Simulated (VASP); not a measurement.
A 63-atom supercell of GaAs (zinc blende) holds Ga vacancy in charge state +2. It is relaxed twice, with the total moment held at 1 and at 3 μB. Method: PBE GGA, VASP's PBE PAW potentials (set 64) (plane waves; VASP). Numerical set-up: PREC = Normal, LREAL = Auto, ISYM = 0, NELECT = 251.0, EDIFF = 1E-5, 400 eV cut-off, 1×1×1 Γ-centred mesh, Gaussian smearing of 0.050 eV, potentials Ga As.

The cell is charged, with a uniform compensating background. The supercell is sampled at Γ alone, which is coarse: total energies, pressure and levels can be off, energies of defects by several tenths of an eV.

Q: Which spin state lies lower, and by how much?

A: The state with 1 μB lies lower, by 0.44 eV.

The cell is a supercell with a defect, built from GaAs (zinc blende).
